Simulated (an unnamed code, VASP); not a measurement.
**NbB2 (NbB2 strained to the junction's net) in two plane-wave programs**

One calculation is typed for both programs; each brings its own data sets. How far apart do they land? The structure shown is the end of the unnamed-code relaxation below.

Program: the unnamed code. Level of theory: plane waves, with VASP 6.6.1 beside it; PBE. Results are calculated unless marked as measured.

## Step 1: Starting point

The structure is hexagonal, space group P6/mmm (No. 191). The conventional cell has a = 3.125 Å, b = 3.125 Å, c = 3.316 Å, α = 90.00°, β = 90.00°, γ = 120.00°. Nearest to Nb lie 12 B at 2.45 Å. Nearest to B lie 3 B at 1.80 Å and 6 Nb at 2.45 Å. Farther neighbours are not listed.

## Step 2: unnamed code: relaxation, PBE

The unnamed code runs on its default PAW (the set named soft_2) files.

This run makes the geometry at which the two programs are then compared.

Contents of input.yaml:

```yaml
crystal:
  lattice:
    - [3.125, 0.0, 0.0]
    - [-1.5625, 2.7063293868, 0.0]
    - [0.0, 0.0, 3.3087909968]
  atoms:
    - { symbol: Nb, position: [0.0, 0.0, 0.0] }
    - { symbol: B, position: [0.3333333333, 0.6666666667, 0.5] }
    - { symbol: B, position: [0.6666666667, 0.3333333333, 0.5] }
kpoints:
  mp_grid: { grid: [12, 12, 9] }
scf:
  occupations: { method: fermi_dirac, width: 0.1 }
  max_iter: 150
hamiltonian:
  xc: pbe
relax:
  f_tol: 0.01
  max_steps: 40
  cell: { fix: [a, b, angles] }
```

On the command line:

```sh
$ dft run input.yaml --threads 4 --pin off --max-ram 10240MiB --backend cpu --events-out ev --progress --plain --runs-dir out
```

Numbers of over 12 decimals in the logs are rounded to 6 here.

Output:

```text
Engine: dft, aarch64-unknown-linux-gnu
Pseudopotentials: kind: paw
Pseudopotential: Nb, paw, valence charge 13, recommended cutoff 420 eV (normal), Nb.paw
Pseudopotential: B, paw, valence charge 3, recommended cutoff 420 eV (normal), B.paw
Functional definition: PBE
  parameter kappa = 0.804
  parameter beta = 0.066725
  exchange = pbe_x(kappa = kappa, mu = beta*pi^2/3)
  correlation = pbe_c(beta = beta)
Crystal: 3 atoms, lattice volume = 27.983 Å³
Basis set: ecut = 420 eV, 551 PW (Γ), exchange–correlation on 48×48×48 points (8 copies of the dense FFT grid, shifted against one another)
Bands: 14, of which v1, the nominal top of the filled ones, is band 10 counted from 1 (9 counted from 0)
Symmetry: 24 space group operations
Space group: P6/mmm (ITA 191), of the structure as read, at distance tolerance 3.0e-5 Å
k-points: 95 of 1296
Non-local potential: Nb, projectors of the file, l = 0: 3, l = 1: 2, l = 2: 2, l = 3: 1
Non-local potential: B, projectors of the file, l = 0: 2, l = 1: 2, l = 2: 1
PAW form: soft (Blöchl's): semilocal exchange-correlation on the pseudo side does not see the compensation charge
PAW one-centre angular grid: Nb, 590 points (default); XC on 64 Gauss nodes
PAW one-centre angular grid: B, 110 points (default); XC on 64 Gauss nodes
Initial density: superposition of atomic densities (neutral atoms: chi_scale 0, normalization atom), corrected by the library's trained network
Initial wavefunctions: pseudopotential atomic-orbital guess
Functional: x = pbe(κ = 0.804, μ = 0.219515), c = pbe(β = 0.066725)
SCF iter   1: F=—  HF=-4866.321170 eV  |F-HF|=—  |Δ(HF+E_count)|=         —  Δρ=1.41e-3  dr2=3.05e-4  ethr=1.77e-3  ⟨swp⟩=5.1  Hψ=7066  notcnv=0
preconditioner: auto → none  [metal: Δε(μ)=0.029 eV  Ē_g=9.262 eV  σ=0.100 eV  W_gap=0.07  n_scr=8 (ndim 8)  ℏωp=23.3 eV  f_vac=0.000  D(μ)=1.07/eV (n_scr^D=8)  sad-step TF]
SCF iter   2: F=—  HF=-4866.320977 eV  |F-HF|=—  |Δ(HF+E_count)|=   1.93e-4  Δρ=8.36e-4  dr2=1.40e-4  ethr=1.61e-6  ⟨swp⟩=1.9  Hψ=2447  notcnv=0
SCF iter   3: F=—  HF=-4866.320986 eV  |F-HF|=—  |Δ(HF+E_count)|=   8.61e-6  Δρ=2.65e-4  dr2=1.15e-5  ethr=7.36e-7  ⟨swp⟩=2.0  Hψ=2133  notcnv=0
SCF iter   4: F=—  HF=-4866.320982 eV  |F-HF|=—  |Δ(HF+E_count)|=   4.43e-6  Δρ=8.95e-5  dr2=1.05e-6  ethr=6.03e-8  ⟨swp⟩=2.1  Hψ=2166  notcnv=0
SCF iter   5: F=—  HF=-4866.320981 eV  |F-HF|=—  |Δ(HF+E_count)|=   3.46e-7  Δρ=2.81e-5  dr2=1.23e-7  ethr=5.51e-9  ⟨swp⟩=2.0  Hψ=2238  notcnv=0
SCF iter   6: F=-4866.320981 eV  HF=-4866.320981 eV  |F-HF|=6.76e-9  |Δ(HF+E_count)|=   5.21e-8  Δρ=8.81e-6  dr2=9.89e-9  ethr=5.26e-10  ⟨swp⟩=4.0  Hψ=3885  notcnv=0
SCF 1 converged in 6 iterations: F = -4866.320981 eV  dr2 = 9.89e-9
  greatest PAW one-centre occupation: 0.998 electrons in one spin orbital (limit 2), on the Nb atom at site 0 (counted from 0), in its partial waves of l = 0
relax step   1: F+E_penalty+E_count = -4866.32098126 eV  Δ(F+E_penalty+E_count) = +0.000e0 eV  max|allowed force component| = 3.146e-16 eV/Å  Δτ_max = 0.0000 Å  P = -1.489 GPa  Ω = 27.983 Å³  fix = [a, b, alpha, beta, gamma]  reactions: a -2.739, b -2.739 GPa  (6 SCF iters, dr2 threshold 1.00e-7 eV, accepted)
[...]
relax step   2: F+E_penalty+E_count = -4866.32105287 eV  Δ(F+E_penalty+E_count) = -7.161e-5 eV  max|allowed force component| = 4.533e-16 eV/Å  Δτ_max = 0.0000 Å  P = -2.314 GPa  Ω = 28.070 Å³  energy of the carried Pulay correction = -1.077e-4 eV  fix = [a, b, alpha, beta, gamma]  reactions: a -3.296, b -3.296 GPa  (6 SCF iters, dr2 threshold 3.00e-7 eV, accepted)
[...]
relax step   3: F+E_penalty+E_count = -4866.32110505 eV  Δ(F+E_penalty+E_count) = -5.218e-5 eV  max|allowed force component| = 3.331e-16 eV/Å  Δτ_max = 0.0000 Å  P = -2.103 GPa  Ω = 28.048 Å³  energy of the carried Pulay correction = -8.008e-5 eV  fix = [a, b, alpha, beta, gamma]  reactions: a -3.154, b -3.154 GPa  (6 SCF iters, dr2 threshold 3.00e-7 eV, accepted)
[...]
relax step   4: F+E_penalty+E_count = -4866.32119659 eV  Δ(F+E_penalty+E_count) = -9.154e-5 eV  max|allowed force component| = 3.824e-16 eV/Å  Δτ_max = 0.0000 Å  P = -2.100 GPa  Ω = 28.048 Å³  fix = [a, b, alpha, beta, gamma]  reactions: a -3.152, b -3.152 GPa  stress off target by 4.45e-3 GPa on what of the cell is left free  SCF on the basis re-selected at this cell (its energy is not comparable with the rows above)  (7 SCF iters)
basis re-selected at this cell: Δ(F+E_penalty+E_count) = -9.154e-5 eV, ΔP = +0.004 GPa vs the last step (what re-selecting the basis moved, of the pressure what is left beyond the Pulay correction that the steps carried, after the strain that the cell walked since its last selection, with what the two solves' SCF thresholds leave and, on support functions, any second-order correction that the steps lacked; it is no m [...]
SCF converged after 7 iterations
Free energy (F): -4866.321197 eV
Harris-Foulkes:  -4866.321197 eV  (|F-HF|=0.00e0)
Internal energy: -4866.287139 eV  (E = F + TS)
E sigma→0 (E₀):  -4866.304168 eV
Entropy (-TS):   -0.034058 eV (-11.353 meV/atom)
Fermi energy:    18.214053 eV
--- Per-component energies (eV) ---
  E_band       = -23.596508
  E_kinetic    = 496.215904
  E_local      = -715.900231  (includes V_loc(G=0)·N_el)
  E_nonlocal   = 140.433730
  E_hartree    = 230.273927
  E_xc         = -242.236506
  E_vxc        = -292.585644  (∫ρ·V_xc dr)
  E_paw        = -3230.252585  (= ΣΔE_a)
  E_vpaw       = -112.308125  (= ΣTr[D̂ρ^β])
  E_aug_tail   = 0.000004  (compensation charges beyond the density's cutoff)
  E_ewald      = -1544.821381
  E_smearing   = -0.034058  (= −TS)
  E_closure    = 0.000000  (closes the sum)
  Σ components = -4866.321197   (vs F -4866.321197, Δ=0.00e0)
--- Forces (eV/Å), atoms counted from 1 ---
  atom   1  Nb    -0.00000000     0.00000000     0.00000000
  atom   2  B     -0.00000000     0.00000000     0.00000000
  atom   3  B     -0.00000000    -0.00000000     0.00000000
  max |Σ_I F_I| component: 7.40e-17 eV/Å
--- Stress (GPa, compression-positive) ---
       -3.151619       0.000000       0.000000
       -0.000000      -3.151619      -0.000000
        0.000000      -0.000000       0.004452
  P = ⅓ Tr σ = -2.0996 GPa (-20.996 kbar)
--- Relaxed structure (3 steps of the walk, 3 accepted, 1 SCFs on fresh bases) ---
  F+E_penalty+E_count = -4866.32119659 eV   max|allowed force component| = 3.824e-16 eV/Å   (the final SCF, on the basis selected at the relaxed cell)
  cell:  # Å, volume = 28.0481 Å³
    - [3.125000, 0, 0]
    - [-1.562500, 2.706329, 0]
    - [0, 0, 3.316449]
  atoms:
    - { symbol: Nb, position: [0, 0, 0] }
    - { symbol: B, position: [0.333333, 0.666667, 0.500000] }
    - { symbol: B, position: [0.666667, 0.333333, 0.500000] }
```

It took 2 s on 4 threads of Arm Neoverse V2, shared host; peak memory 0.35 GiB.

## Step 3: VASP: single point, PBE

The same cell, functional, mesh and smearing now go to VASP, with its own data sets.

Lines of VASP's logs that name or quote its potential files are left out.

Contents of INCAR:

```
SYSTEM = NbB2
PREC = Accurate ; ENCUT = 520
EDIFF = 1E-7 ; ISMEAR = -1
SIGMA = 0.1 ; LREAL = .False.
LASPH = .True. ; NELM = 100
ALGO = Normal ; ISIF = 2
LWAVE = .False. ; LCHARG = .False.
GGA = PE ; NBANDS = 16
```

Contents of POSCAR:

```
NbB2
1.0
    3.1250000000      0.0000000000      0.0000000000
   -1.5625000000      2.7063293868      0.0000000000
    0.0000000000      0.0000000000      3.3164489686
Nb B
1 2
Direct
    0.0000000000      0.0000000000      0.0000000000
    0.3333333333      0.6666666667      0.5000000000
    0.6666666667      0.3333333333      0.5000000000
```

Contents of KPOINTS:

```
regular mesh
0
Gamma
  12 12 9
  0 0 0
```

Potentials, in the order of the species: Nb_sv and B (PBE family, release 64).

On the command line:

```sh
$ mpirun -np 1 vasp_std > vasp.out
```

Output:

```text
[banner, memory and clock lines left out]
POSCAR found type information on POSCAR NbB
 POSCAR found :  2 types and       3 ions
 LDA part: xc-table for (Slater+PW92), standard interpolation
 POSCAR, INCAR and KPOINTS ok, starting setup
 FFT: planning ... GRIDC
 FFT: planning ... GRID_SOFT
 FFT: planning ... GRID
 WAVECAR not read
 entering main loop
N       E                     dE             d eps       ncg     rms          rms(c)
DAV:   1     0.137318377297E+03    0.13732E+03   -0.99125E+03  3040   0.117E+03
DAV:   2    -0.232560447408E+02   -0.16057E+03   -0.15559E+03  3800   0.393E+02
DAV:   3    -0.289664187614E+02   -0.57104E+01   -0.55999E+01  4920   0.638E+01
DAV:   4    -0.291401090258E+02   -0.17369E+00   -0.17360E+00  3728   0.101E+01
DAV:   5    -0.291458408172E+02   -0.57318E-02   -0.57310E-02  5024   0.164E+00    0.115E+01
DAV:   6    -0.258177440771E+02    0.33281E+01   -0.12985E+01  4856   0.263E+01    0.273E+00
DAV:   7    -0.258419004779E+02   -0.24156E-01   -0.47114E-01  3664   0.595E+00    0.189E+00
DAV:   8    -0.258422479200E+02   -0.34744E-03   -0.53703E-02  5312   0.198E+00    0.249E-01
DAV:   9    -0.258415950612E+02    0.65286E-03   -0.64075E-03  4424   0.714E-01    0.129E-01
DAV:  10    -0.258415472785E+02    0.47783E-04   -0.50897E-04  4024   0.212E-01    0.409E-02
DAV:  11    -0.258415508090E+02   -0.35305E-05   -0.35821E-05  4232   0.651E-02    0.161E-02
DAV:  12    -0.258415507201E+02    0.88945E-07   -0.61864E-06  4832   0.195E-02    0.299E-03
DAV:  13    -0.258415506781E+02    0.41945E-07   -0.33491E-07  3672   0.553E-03
   1 F= -.25841551E+02 E0= -.25824526E+02  d E =-.340497E-01
```

From OUTCAR (step 3):

```text
 ion  position               nearest neighbor table
   1  0.000  0.000  0.000-   2 2.45   3 2.45   2 2.45   3 2.45   2 2.45   2 2.45   3 2.45   3 2.45
                             3 2.45   3 2.45   2 2.45   2 2.45
   2  0.333  0.667  0.500-   3 1.80   3 1.80   3 1.80   1 2.45   1 2.45   1 2.45   1 2.45   1 2.45
                             1 2.45
   3  0.667  0.333  0.500-   2 1.80   2 1.80   2 1.80   1 2.45   1 2.45   1 2.45   1 2.45   1 2.45
                             1 2.45

----------------------------------------------------------------------------------------

  volume of cell :      28.0481

  direct lattice vectors                    reciprocal lattice vectors
     3.125000000  0.000000000  0.000000000     0.320000000  0.184752086  0.000000000
    -1.562500000  2.706329387  0.000000000     0.000000000  0.369504172  0.000000000
     0.000000000  0.000000000  3.316448969     0.000000000  0.000000000  0.301527329

 Following reciprocal coordinates:
            Coordinates               Weight
  0.000000  0.000000  0.000000      1.000000
  0.083333  0.000000  0.000000      6.000000
  0.166667  0.000000  0.000000      6.000000
  0.250000 -0.000000  0.000000      6.000000
  0.333333 -0.000000  0.000000      6.000000
  0.416667 -0.000000  0.000000      6.000000
  0.500000 -0.000000  0.000000      3.000000
  0.083333  0.083333  0.000000      6.000000
  0.166667  0.083333  0.000000     12.000000
  0.250000  0.083333  0.000000     12.000000
  0.333333  0.083333  0.000000     12.000000
  0.416667  0.083333  0.000000     12.000000
  0.166667  0.166667  0.000000      6.000000
  0.250000  0.166667  0.000000     12.000000
  0.333333  0.166667  0.000000     12.000000
  0.416667  0.166667  0.000000      6.000000
  0.250000  0.250000  0.000000      6.000000
  0.333333  0.250000  0.000000     12.000000
  0.333333  0.333333  0.000000      2.000000
  0.000000  0.000000  0.111111      2.000000
  0.083333  0.000000  0.111111     12.000000
[...]
10      11.7783      1.99401
     11      14.2308      0.00000
     12      15.2114      0.00000
     13      15.2451      0.00000
     14      18.7919      0.00000
     15      19.9482      0.00000
     16      20.6691      0.00000

 k-point    13 :       0.1667    0.1667    0.0000
  band No.  band energies     occupation
      1     -43.3862      2.00000
      2     -19.5922      2.00000
      3     -19.5222      2.00000
      4     -19.3225      2.00000
      5      -0.2886      2.00000
      6       5.4830      2.00000
      7       7.1553      2.00000
      8       7.9238      2.00000
      9       9.4960      2.00000
     10      12.1304      1.81560
     11      12.5731      0.21061
     12      14.6299      0.00000
     13      16.4714      0.00000
     14      17.9404      0.00000
     15      19.0276      0.00000
     16      20.0714      0.00000

 k-point    14 :       0.2500    0.1667    0.0000
  band No.  band energies     occupation
      1     -43.3688      2.00000
      2     -19.7076      2.00000
      3     -19.4965      2.00000
      4     -19.3892      2.00000
      5       0.5208      2.00000
      6       4.6327      2.00000
      7       6.4622      2.00000
      8       7.7318      2.00000
      9      10.0366      2.00000
     10      11.3351      1.99993
     11      12.3791      0.90038
     12      15.2248      0.00000
     13      16.9937      0.00000
     14      18.5823      0.00000
     15      19.2221      0.00000
     16      21.2047      0.00000

 k-point    15 :       0.3333    0.1667    0.0000
  band No.  band energies     occupation
      1     -43.3559      2.00000
      2     -19.7886      2.00000
      3     -19.4776      2.00000
      4     -19.4400      2.00000
      5       1.4733      2.00000
      6       3.6343      2.00000
      7       6.0127      2.00000
      8       7.6552      2.00000
      9      10.1879      2.00000
     10      10.7481      2.00000
     11      12.9663      0.00460
     12      15.1954      0.00000
     13      16.8953      0.00000
     14      19.5998      0.00000
     15      19.8690      0.00000
     16      21.1387      0.00000

 [... further k-points ...]

------------------------ aborting loop because EDIFF is reached ----------------------------------------

  FORCE on cell =-STRESS in cart. coord.  units (eV):
  Direction    XX          YY          ZZ          XY          YZ          ZX
  --------------------------------------------------------------------------------------
  augment    21.50001    21.50001    20.88493     0.00000    -0.00000     0.00000
  -------------------------------------------------------------------------------------
  Total       -0.6036051     -0.6036051     -0.0765378      0.0000000     -0.0000000      0.0000000
  in kB      -34.4793815    -34.4793815     -4.3720243      0.0000000     -0.0000000      0.0000000
  external PRESSURE =     -24.4435958 kB  Pullay stress =       0.0000000 kB

 VOLUME and BASIS-vectors are now :
 -----------------------------------------------------------------------------
  energy-cutoff  :      520.00
  volume of cell :       28.05
      direct lattice vectors                 reciprocal lattice vectors
     3.125000000  0.000000000  0.000000000     0.320000000  0.184752086  0.000000000
    -1.562500000  2.706329387  0.000000000     0.000000000  0.369504172  0.000000000
     0.000000000  0.000000000  3.316448969     0.000000000  0.000000000  0.301527329

 POSITION                                       TOTAL-FORCE (eV/Angst)
 -----------------------------------------------------------------------------------
      0.00000      0.00000      0.00000         0.000000      0.000000      0.000000
     -0.00000      1.80422      1.65822        -0.000000      0.000000      0.000000
      1.56250      0.90211      1.65822         0.000000     -0.000000      0.000000
 -----------------------------------------------------------------------------------
    total drift:                               -0.000000      0.000000     -0.000000

  FREE ENERGIE OF THE ION-ELECTRON SYSTEM (eV)
  ---------------------------------------------------
  free  energy   TOTEN  =       -25.8415506781 eV

  energy  without entropy=      -25.8075010225  energy(sigma->0) =      -25.82452585

[... 9 further parts left out ...]
```

The run ends at a pressure of -2.44 GPa.

## Step 4: Side by side

Known differences besides the potentials themselves: the cutoff is 420 eV in the unnamed code and 520 eV in VASP; the unnamed code's pressure holds a Pulay correction, VASP's none. Total energies have different zeros and are not compared.

Compared:

```csv
quantity,unnamed code,VASP,difference
pressure (GPa),-2.10,-2.44,+0.34
```

## Step 5: Summary of results

| Quantity | Value |
| --- | --- |
| difference in pressure (single point, PBE) | 0.34 GPa |

The difference in pressure is 0.34 GPa (single point, PBE), within the 1 GPa picked in this series as the mark of a large difference. 1 further pair of this series is not shown here. Such differences can come from data sets, numerical settings and the points named under the comparisons, not from the functional's error against experiment.

[Lines on the potential files, build, host, timing and source positions are cut from VASP's logs without a mark.]

[Logs are printed without paths, hosts, clocks, repeated set-up lines and the standing remarks that a program may print on its own settings, such as how far it seeks lower states.]

[Hosts, paths, dates, database ids (printed as entryN), source tags and the programs' standing remarks are cut or masked in the printed files.]

[VASP runs that did not converge can be left out without a line of their own.]
